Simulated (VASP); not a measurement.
# Cu2Mo (P1) in VASP: relaxation of cell and atoms with PBE

Aim: the relaxation of cell and atoms of Cu2Mo with PBE.

All numbers are computed with VASP 6.6.1; they aren't measurements. Logs are shortened: lines on timing, memory, paths and dates and some standing lists are left out, and cuts for length are marked.

## 1. The crystal as given

The typed cell holds 12 atoms: a = 6.242 Å, b = 3.220 Å, c = 7.965 Å, α = 91.12°, β = 90.50°, γ = 90.87°.

The cell was built by a generator and needn't be a form met in nature.

## 2. Relaxation of cell and atoms, PBE

INCAR

```
PREC = Normal
ENCUT = 520
EDIFF = 1E-5
ISMEAR = 0
SIGMA = 0.15
LREAL = Auto
LASPH = T
NELM = 80
ALGO = Fast
ISIF = 3
LWAVE = F
LCHARG = F
GGA = PE
IBRION = 2
NSW = 110
EDIFFG = -0.03
ISYM = 0
KPAR = 4
```

KPOINTS

```
Automatic mesh
0
Gamma
  4 7 3
```

POSCAR

```
Cu2Mo
1.0
    6.2422151400     -0.0481461600     -0.0274362300
   -0.0240730800      3.2197900000     -0.0311052600
   -0.0350356800     -0.0794419600      7.9646745500
Cu Mo
8 4
Direct
    0.9875808900      0.5152383300      0.5774771300
    0.5132086100      0.5010592700      0.5809491900
    0.2368328600      0.9784378700      0.4133806900
    0.7431058600      0.0045117600      0.4290343000
    0.9929110700      0.5148381900      0.2718721800
    0.5107889900      0.5016865900      0.2687733700
    0.2505733900      0.9956291800      0.7215653500
    0.7583651300      0.9768818400      0.7324856700
    0.0002692800      0.4631009100      0.9161853100
    0.5039375400      0.4944425600      0.9293265900
    0.2485160400      0.9920808500      0.0850364900
    0.7348641800      0.0028257900      0.0706437700
```

Potentials or basis: VASP PAW PBE potentials, release 64 (Cu, Mo_sv).

Command:

```
$ cat potpaw_PBE.64/Cu/POTCAR potpaw_PBE.64/Mo_sv/POTCAR > POTCAR
$ mpirun -np 4 vasp_std > vasp.out
```

OUTCAR:

```text
PREC = Normal
   ENCUT = 520
   EDIFF = 1E-5
   ISMEAR = 0
   LREAL = Auto
   LASPH = T
   NELM = 80
   ISIF = 3
   GGA = PE
   IBRION = 2
   NSW = 110
   EDIFFG = -0.03
   ISYM = 0

 ion  position               nearest neighbor table
   1  0.988  0.515  0.577-   8 2.41   5 2.43   7 2.50   4 2.50   4 2.51   3 2.53   8 2.57   7 2.63
                             3 2.67   9 2.71
   2  0.513  0.501  0.581-   8 2.44   4 2.47   6 2.49   4 2.49   7 2.55   7 2.57   8 2.60   3 2.69
                             3 2.72  10 2.78
   3  0.237  0.978  0.413-   5 2.38   7 2.45   1 2.53   6 2.58   5 2.59  11 2.62   6 2.67   1 2.67
                             2 2.69   2 2.72
   4  0.743  0.005  0.429-   8 2.42   2 2.47   6 2.48   2 2.49   1 2.50   1 2.51   6 2.53   5 2.55
                             5 2.60  12 2.85
   5  0.993  0.515  0.272-   3 2.38   1 2.43   4 2.55   3 2.59   4 2.60  11 2.68  11 2.76  12 2.77
                            12 2.79   9 2.84
   6  0.511  0.502  0.269-   4 2.48   2 2.49   4 2.53   3 2.58  12 2.65   3 2.67  12 2.67  11 2.70
                            10 2.70  11 2.73
   7  0.251  0.996  0.722-   3 2.45   1 2.50   2 2.55   2 2.57   1 2.63   9 2.67  10 2.76   9 2.80
                            10 2.83  11 2.90
   8  0.758  0.977  0.732-   1 2.41   4 2.42   2 2.44   1 2.57   9 2.58   2 2.60  12 2.70   9 2.70
                            10 2.73  10 2.79
   9  0.000  0.463  0.916-  12 2.55  11 2.57   8 2.58  11 2.63   7 2.67   8 2.70  12 2.71   1 2.71
                             7 2.80   5 2.84  10 3.10  10 3.14
  10  0.504  0.494  0.929-  12 2.42  12 2.44  11 2.58  11 2.59   6 2.70   8 2.73   7 2.76   2 2.78
                             8 2.79   7 2.83   9 3.10   9 3.14
  11  0.249  0.992  0.085-   9 2.57  10 2.58  10 2.59   3 2.62   9 2.63   5 2.68   6 2.70   6 2.73
                             5 2.76   7 2.90  12 3.04  12 3.21
  12  0.735  0.003  0.071-  10 2.42  10 2.44   9 2.55   6 2.65   6 2.67   8 2.70   9 2.71   5 2.77
                             5 2.79   4 2.85  11 3.04  11 3.21

IMPORTANT INFORMATION: All symmetrisations will be switched off!
NOSYMM: (Re-)initialisation of all symmetry stuff for point group C_1.

----------------------------------------------------------------------------------------

                                     Primitive cell

  volume of cell :     160.0511

  direct lattice vectors                    reciprocal lattice vectors
     6.242215140 -0.048146160 -0.027436230     0.160211984  0.001204765  0.000716771
    -0.024073080  3.219790000 -0.031105260     0.002409531  0.310627310  0.003108886
    -0.035035680 -0.079441960  7.964674550     0.000561299  0.001217275  0.125569019

  length of vectors
     6.242461105  3.220030232  7.965147783     0.160218117  0.310652212  0.125576173

  position of ions in fractional coordinates (direct lattice)
     0.987580890  0.515238330  0.577477130
     0.513208610  0.501059270  0.580949190
     0.236832860  0.978437870  0.413380690
     0.743105860  0.004511760  0.429034300
     0.992911070  0.514838190  0.271872180
     0.510788990  0.501686590  0.268773370
     0.250573390  0.995629180  0.721565350
     0.758365130  0.976881840  0.732485670
     0.000269280  0.463100910  0.916185310
     0.503937540  0.494442560  0.929326590
     0.248516040  0.992080850  0.085036490
     0.734864180  0.002825790  0.070643770

  ion indices of the primitive-cell ions
   primitive index   ion index
                 1           1
                 2           2
                 3           3
                 4           4
                 5           5
                 6           6
                 7           7
                 8           8
                 9           9
                10          10
                11          11
                12          12

----------------------------------------------------------------------------------------

 KPOINTS: Automatic mesh

Automatic generation of k-mesh.
 Grid dimensions read from file:
 generate k-points for:    4    7    3

 Generating k-lattice:

  Cartesian coordinates                     Fractional coordinates (reciprocal lattice)
     0.040052996  0.000301191  0.000179193     0.250000000  0.000000000  0.000000000
     0.000344219  0.044375330  0.000444127    -0.000000000  0.142857143  0.000000000
     0.000187100  0.000405758  0.041856340     0.000000000  0.000000000  0.333333333

  Length of vectors
     0.040054529  0.044378887  0.041858724

  Shift w.r.t. Gamma in fractional coordinates (k-lattice)
     0.000000000  0.000000000  0.000000000

 Subroutine IBZKPT returns following result:
 ===========================================

 Found     43 irreducible k-points:

 Following reciprocal coordinates:
            Coordinates               Weight
  0.000000  0.000000  0.000000      1.000000
  0.250000 -0.000000 -0.000000      2.000000
  0.500000 -0.000000 -0.000000      1.000000
  0.000000  0.142857 -0.000000      2.000000
  0.250000  0.142857 -0.000000      2.000000
  0.500000  0.142857  0.000000      2.000000
[... 16 lines left out ...]
 -0.250000  0.142857  0.333333      2.000000
 -0.000000  0.285714  0.333333      2.000000
 [... further k-points ...]
   k-points           NKPTS =     43   k-points in BZ     NKDIM =     43   number of bands    NBANDS=     86
   number of dos      NEDOS =    301   number of ions     NIONS =     12
   total plane-waves  NPLWV =  31104
   dimension x,y,z NGX =    36 NGY =   18 NGZ =   48
   dimension x,y,z NGXF=    72 NGYF=   36 NGZF=   96
   ions per type =               8   4
   NGX,Y,Z   is equivalent  to a cutoff of   9.59,  9.29, 10.02 a.u.
   NGXF,Y,Z  is equivalent  to a cutoff of  19.17, 18.59, 20.04 a.u.
 SYSTEM =  unknown system
   PREC   = normal    normal or accurate (medium, high low for compatibility)
   ISTART =      0    job   : 0-new  1-cont  2-samecut
   ICHARG =      2    charge: 1-file 2-atom 10-const
   ISPIN  =      1    spin polarized calculation?
   LNONCOLLINEAR =      F non collinear calculations
   LSORBIT =      F    spin-orbit coupling
   LASPH  =      T    aspherical Exc in radial PAW
   ENCUT  =  520.0 eV  38.22 Ry    6.18 a.u.  11.61  5.99 14.81*2*pi/ulx,y,z
   NELM   =     80;   NELMIN=  2; NELMDL= -5     # of ELM steps
   EDIFF  = 0.1E-04   stopping-criterion for ELM
   LREAL  =      T    real-space projection
   EDIFFG = -.3E-01   stopping-criterion for IOM
   NSW    =    110    number of steps for IOM
   IBRION =      2    ionic relax: 0-MD 1-quasi-New 2-CG
   NFREE  =      1    steps in history (QN), initial steepest desc. (CG)
   ISIF   =      3    stress and relaxation
   ISYM   =      0    0-nonsym 1-usesym 2-fastsym
   POTIM  = 0.5000    time-step for ionic-motion
   TEBEG  =    0.0;   TEEND  =   0.0 temperature during run
   PSTRESS=    0.0 pullay stress
   NELECT =     144.0000    total number of electrons
   NUPDOWN=      -1.0000    fix difference up-down
   EMIN   =  10.00;   EMAX   =-10.00  energy-range for DOS
   EFERMI =   0.00;   METHOD = LEGACY
   ISMEAR =     0;   SIGMA  =   0.15  broadening in eV -4-tet -1-fermi 0-gaus
   EFERMI_NEDOS =   21; number of points for ismear=-14 and -15
   IALGO  =     68    algorithm
   IMIX   =      4    mixing-type and parameters
     AMIX     =   0.40;   BMIX     =  1.00
     AMIX_MAG =   1.60;   BMIX_MAG =  1.00
  volume/ion in A,a.u.               =      13.34        90.01
  Fermi-wavevector in a.u.,A,eV,Ry     =   1.580433  2.986585 33.984202  2.497768
  Thomas-Fermi vector in A             =   2.680661
   LORBIT       =      0    0 simple, 1 ext, 2 COOP (PROOUT), +10 PAW based schemes
   GGA     = PE    functional components
   LHFCALC =     F    Hartree Fock is set to
   AEXX    =    0.0000 exact exchange contribution
   IVDW    =     0    specifies the selected vdW correction
   LEPSILON=     F    determine dielectric tensor
   LRPA    =     F    only Hartree local field effects (RPA)
 conjugate gradient relaxation of ions
 non-spin polarized calculation
 RMM-DIIS sequential band-by-band and
 Gauss-broadening in eV      SIGMA  =   0.15
  energy-cutoff  :      520.00
  volume of cell :      160.05
 maximum number of plane-waves:      4337
   NGX = 23   NGY = 11   NGZ = 29

--------------------------------------- Ionic step        1  -------------------------------------------

 number of electron     143.9999987 magnetization

 Free energy of the ion-electron system (eV)
  ---------------------------------------------------
  ext. energy  EPLUGINS =         0.00000000
  ---------------------------------------------------
  free energy    TOTEN  =       -70.57425305 eV

  energy without entropy =      -70.48978374  energy(sigma->0) =      -70.53201840

------------------------ aborting loop because EDIFF is reached ----------------------------------------

  FORCE on cell =-STRESS in cart. coord.  units (eV):
  Direction    XX          YY          ZZ          XY          YZ          ZX
  --------------------------------------------------------------------------------------
  -------------------------------------------------------------------------------------
  Total        6.9828168      5.4687923      9.7327799      2.0598256      1.9776923      0.2996818
  in kB       69.9008563     54.7448513     97.4291136     20.6196980     19.7975100      2.9999381
  external PRESSURE =      74.0249404 kB  Pullay stress =       0.0000000 kB
[... 119 lines left out ...]
  FREE ENERGIE OF THE ION-ELECTRON SYSTEM (eV)
  ---------------------------------------------------
  free  energy   TOTEN  =       -70.9574954118 eV

  energy  without entropy=      -70.8616221433  energy(sigma->0) =      -70.90955878

[... ionic steps 4 to 31 ...]

--------------------------------------- Ionic step       32  -------------------------------------------

 number of electron     143.9999909 magnetization

------------------------ aborting loop because EDIFF is reached ----------------------------------------

  FORCE on cell =-STRESS in cart. coord.  units (eV):
  Direction    XX          YY          ZZ          XY          YZ          ZX
  --------------------------------------------------------------------------------------
  -------------------------------------------------------------------------------------
  Total       -0.0058319     -0.0819651      0.0109701     -0.0588924     -0.0278689      0.1018296
  in kB       -0.0567167     -0.7971374      0.1066875     -0.5727481     -0.2710341      0.9903258
  external PRESSURE =      -0.2490556 kB  Pullay stress =       0.0000000 kB
[... 77 lines left out ...]
  energy  without entropy=      -71.1244876082  energy(sigma->0) =      -71.16417126

--------------------------------------- Ionic step       34  -------------------------------------------

 number of electron     143.9999916 magnetization

 Free energy of the ion-electron system (eV)
  ---------------------------------------------------
  ext. energy  EPLUGINS =         0.00000000
  ---------------------------------------------------
  free energy    TOTEN  =       -71.20398677 eV

  energy without entropy =      -71.12449161  energy(sigma->0) =      -71.16423919

 E-fermi :   8.8804     XC(G=0): -12.6929

 val. band max:        8.8639701719   @ k =   0.2500   0.2857   0.0000
 cond. band min:       8.8859786819   @ k =   0.2500  -0.4286   0.3333
 fundamental gap:      0.0220085100
 Fermi energy:         8.8804493040

 k-point     1 :       0.0000    0.0000    0.0000
  band No.  band energies     occupation
      1     -52.0320      2.00000
      2     -51.9244      2.00000
      3     -51.6898      2.00000
      4     -51.6199      2.00000
      5     -26.6139      2.00000
      6     -26.4397      2.00000
[... 2077 lines left out ...]
     83      11.8292      0.00000
     84      12.4143      0.00000

 [... further k-points ...]

 [bands above 84 left out]

------------------------ aborting loop because EDIFF is reached ----------------------------------------

  FORCE on cell =-STRESS in cart. coord.  units (eV):
  Direction    XX          YY          ZZ          XY          YZ          ZX
  --------------------------------------------------------------------------------------
  -------------------------------------------------------------------------------------
  Total        0.1603414      0.0947198      0.1549540     -0.0382790      0.0002766      0.0671581
  in kB        1.5611779      0.9222472      1.5087234     -0.3727064      0.0026928      0.6538903
  external PRESSURE =       1.3307162 kB  Pullay stress =       0.0000000 kB
[... 27 lines left out ...]
  FREE ENERGIE OF THE ION-ELECTRON SYSTEM (eV)
  ---------------------------------------------------
  free  energy   TOTEN  =       -71.2039867707 eV

  energy  without entropy=      -71.1244916139  energy(sigma->0) =      -71.16423919

 reached required accuracy - stopping structural energy minimisation
```

Wall time 24 min (4 MPI ranks of Intel Xeon Platinum 8488C (Sapphire Rapids), shared host); peak memory 0.43 GiB.

Results:

```yaml
Free_energy: -71.2040 eV
Relaxed_volume: 13.71 Å³/atom
Relaxed_cell: a = 6.313 Å, b = 3.179 Å, c = 8.201 Å, α = 90.05°, β = 91.43°, γ = 89.99°
Space_group_after_relaxing_to_0.05_Å: P2_1/m (No. 11)
Energy_gained_by_relaxing: 52.5 meV/atom
Ionic_steps: 34
Pressure_after_relaxing: 0.1 GPa
Largest_force_after_relaxing: 0.027 eV/Å
Band_gap_on_the_k_mesh: none (metal or under the smearing width)
```

Forces on the atoms (eV/Å):
```
Cu  -0.006  0.005  0.007
Cu   0.002  0.004 -0.003
Cu  -0.003  0.001 -0.007
Cu  -0.001 -0.010  0.006
Cu   0.000  0.004  0.000
Cu   0.014  0.001 -0.001
Cu  -0.010 -0.004  0.002
Cu   0.006  0.002 -0.002
Mo  -0.008  0.002 -0.019
Mo  -0.020 -0.008 -0.011
Mo   0.015 -0.003  0.022
Mo   0.010  0.007  0.005
```

The path:
| step | energy change (eV) | largest force (eV/Å) | pressure (GPa) | volume (Å³) |
| --- | --- | --- | --- | --- |
| 1 | 0.0000 | 2.2694 | 7.40 | 160.05 |
| 2 | -0.1255 | 0.9889 | -9.45 | 174.72 |
| 3 | -0.3832 | 0.6417 | -2.77 | 167.68 |
| 4 | -0.5165 | 0.4716 | 0.08 | 164.70 |
| 5 | -0.5242 | 0.5327 | 0.86 | 163.93 |
| 6 | -0.5711 | 0.3122 | 0.11 | 164.68 |
| 7 | -0.5852 | 0.2114 | -0.52 | 165.36 |
| 8 | -0.5976 | 0.1720 | 0.34 | 164.37 |
| 9 | -0.5981 | 0.1642 | 0.56 | 164.16 |
| 10 | -0.6061 | 0.1027 | 0.01 | 164.81 |
| 11 | -0.6062 | 0.1154 | -0.23 | 164.90 |
| 12 | -0.6096 | 0.0987 | -0.06 | 164.61 |
| 13 | -0.6103 | 0.1212 | 0.25 | 164.40 |
| 14 | -0.6133 | 0.1154 | 0.04 | 164.61 |
| 15 | -0.6151 | 0.1343 | -0.20 | 164.83 |
| 16 | -0.6145 | 0.2020 | -0.53 | 165.27 |
| 17 | -0.6156 | 0.1610 | -0.31 | 164.99 |
| 18 | -0.6190 | 0.1412 | -0.02 | 164.76 |
| 19 | -0.6207 | 0.1230 | 0.22 | 164.55 |
| 20 | -0.6186 | 0.1788 | 0.57 | 164.14 |
| 21 | -0.6210 | 0.1200 | 0.40 | 164.47 |
| 22 | -0.6235 | 0.0927 | -0.26 | 164.92 |
| 23 | -0.6235 | 0.0954 | -0.18 | 164.91 |
| 24 | -0.6253 | 0.0754 | -0.11 | 164.70 |
| 25 | -0.6267 | 0.0666 | 0.43 | 164.26 |
| 26 | -0.6277 | 0.0606 | 0.26 | 164.48 |
| 27 | -0.6279 | 0.0857 | -0.03 | 164.80 |
| 28 | -0.6286 | 0.0415 | -0.07 | 164.84 |
| 29 | -0.6289 | 0.0364 | 0.03 | 164.88 |
| 30 | -0.6287 | 0.0915 | -0.25 | 164.95 |
| 31 | -0.6289 | 0.0474 | -0.12 | 164.90 |
| 32 | -0.6295 | 0.0331 | -0.02 | 164.74 |
| 33 | -0.6296 | 0.0317 | -0.11 | 164.68 |
| 34 | -0.6297 | 0.0271 | 0.13 | 164.55 |

Final structure:
```
Cu Mo
1.0
     6.31282   -0.00021   -0.07962
     0.00040    3.17917   -0.00069
    -0.10174   -0.00474    8.20038
Cu Mo
8 4
Direct
  0.00109 0.49458 0.57840
  0.50091 0.49463 0.57850
  0.24594 0.99477 0.42121
  0.74582 0.99543 0.42077
  0.99191 0.49499 0.27089
  0.49081 0.49516 0.27089
  0.25574 0.99517 0.72869
  0.75511 0.99483 0.72844
  0.01604 0.49535 0.91650
  0.51656 0.49554 0.91680
  0.23042 0.99522 0.08250
  0.73060 0.99508 0.08312
```

Levels at points of the mesh, in eV from the Fermi level:
| k point | band 68 | band 69 | band 70 | band 71 | band 72 | band 73 | band 74 | band 75 | band 76 | band 77 |
| --- | --- | --- | --- | --- | --- | --- | --- | --- | --- | --- |
| (0.00, 0.00, 0.00) | -1.20 | -1.04 | -1.03 | -0.82 | -0.48 | -0.24 | 0.36 | 0.79 | 1.14 | 1.20 |
| (0.50, 0.00, 0.00) | -1.31 | -1.03 | -1.02 | -0.59 | -0.59 | 0.16 | 0.17 | 0.95 | 0.95 | 1.86 |
